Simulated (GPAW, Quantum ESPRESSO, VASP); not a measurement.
## One structure in several programs: TiZn3 (P1, 4 atoms in the cell)

Self-consistent single point, at a second geometry (lattice scaled by 0.98). First geometry:

```
TiZn3
1.0
    3.88083     0.00000     0.00000
    0.00000     3.88083     0.00000
    0.00000     0.00000     3.88083
Ti Zn
1 3
Direct
  0.99541   0.00971   0.00099
  0.00248   0.49822   0.49547
  0.51331   0.00467   0.50072
  0.48880   0.48740   0.00281
```

Shared settings, as Quantum ESPRESSO writes them: occupations = smearing; smearing = fd; degauss = 0.0099958 Ry; K_POINTS = automatic 5 5 5 0 0 0. Potentials and cutoffs stand in the table.

```csv
code,model,ΔF from the first geometry (meV/atom),pressure (GPa),largest force (eV/Å),cutoff
VASP,"PBEsol, VASP's PBE PAW potentials (set 64)",13.2,5.88,0.688,300 eV
GPAW,"PBEsol, GPAW PAW datasets PBEsol (made by gpaw-setup)",11.1,5.87,0.688,850 eV
Quantum ESPRESSO,"PBEsol, GBRV 1.5 ultrasoft (PBESOL) pseudopotentials",11.1,5.30,0.683,50 Ry
```

For Quantum ESPRESSO (by 0.6 GPa) the energy change implies a higher mean pressure, against the two pressures, than for the other programs: a sign of finite-basis (Pulay) stress.

Size of the force on each atom (eV/Å): Sizes of forces hide their directions.

```csv
code,Ti1,Zn2,Zn3,Zn4
VASP,0.688,0.325,0.409,0.566
GPAW,0.688,0.324,0.409,0.566
Quantum ESPRESSO,0.683,0.323,0.405,0.562
```

On VASP's run: spin polarisation is off.

The spread over the programs that give each value: ΔF from the first geometry within 2.1 meV/atom; pressure within 0.58 GPa; largest force within 0.005 eV/Å.

VASP's run is marked for a possible Pulay error in its stress at this cutoff; no cutoff test was made.

The starting cell comes from a database of computed structures (which also holds hypothetical and non-ambient phases and stackings), without a prior relaxation at this level. Its atoms were displaced at random from the sites of space group no. 221. For this run, on top of that: lattice scaled by 0.98.

Left out of this page: unnamed code, ABINIT and SIESTA (not drawn, or without a comparable value); CP2K (unsound by tests on forces, stress, charge or solver warnings).
